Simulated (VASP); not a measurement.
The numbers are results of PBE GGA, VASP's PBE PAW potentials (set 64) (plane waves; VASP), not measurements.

VASP input:

### INCAR
```
SIGMA=0.05   ! width (eV)
LREAL=F
ENCUT=400
LWAVE=F
ALGO=Normal   ! blocked Davidson
NELM=100   ! most electronic steps
ISIF=3
LASPH=T   ! aspherical one-centre terms
PREC=Accurate
LMAXMIX=6   ! l cut-off of mixed one-centre charges
IBRION=2
EDIFFG=-0.02
SYSTEM=PtAs2
NSW=60   ! most ionic steps
EDIFF=1E-6   ! SCF stop (eV)
ISMEAR=0
LCHARG=F
GGA=PE
```

### POSCAR
```
PtAs2
1
    6.0626346141     0.0000000000     0.0000000000
   -0.0000000000     6.0626346141     0.0000000000
   -0.0000000000     0.0000000000     6.0626346141
As Pt
8 4
Direct
  0.6163933350   0.8836066650   0.1163933350
  0.1163933350   0.6163933350   0.8836066650
  0.6163933350   0.6163933350   0.6163933350
  0.3836066650   0.3836066650   0.3836066650
  0.8836066650   0.1163933350   0.6163933350
  0.8836066650   0.3836066650   0.1163933350
  0.1163933350   0.8836066650   0.3836066650
  0.3836066650   0.1163933350   0.8836066650
  0.0000000000   0.5000000000   0.5000000000
  0.5000000000   0.0000000000   0.5000000000
  0.0000000000   0.0000000000   0.0000000000
  0.5000000000   0.5000000000   0.0000000000
```

KPOINTS:
```
Automatic
0
Gamma
 4 4 4
0 0 0
```

POTCAR, in this order: As Pt (PBE.64 set). Program: vasp_std.

Task: Estimate the energy per atom (σ→0).

Result: 
```
Item                            Value
---------------------  --------------
energy per atom (σ→0)  -5.668 eV/atom
```

### OSZICAR
```
...
   3 F= -.68021296E+02 E0= -.68021296E+02  d E =-.850100E-03
       N       E                     dE             d eps       ncg     rms          rms(c)
DAV:   1    -0.680215382221E+02   -0.24260E-03   -0.11932E-02  1072   0.447E-01    0.703E-02
DAV:   2    -0.680214891259E+02    0.49096E-04   -0.10769E-03  1216   0.164E-01    0.298E-02
DAV:   3    -0.680214792600E+02    0.98659E-05   -0.43941E-05  1176   0.357E-02    0.160E-02
DAV:   4    -0.680214728080E+02    0.64519E-05   -0.20630E-05  1160   0.137E-02    0.343E-03
DAV:   5    -0.680214726434E+02    0.16460E-06   -0.26998E-06   728   0.895E-03
   4 F= -.68021473E+02 E0= -.68021473E+02  d E =-.176923E-03
```

The compound is PtAs2 in the pyrite structure. This run relaxes it. Symmetry was kept, so distortions that lower it aren't found. The start is the result of an earlier pass.
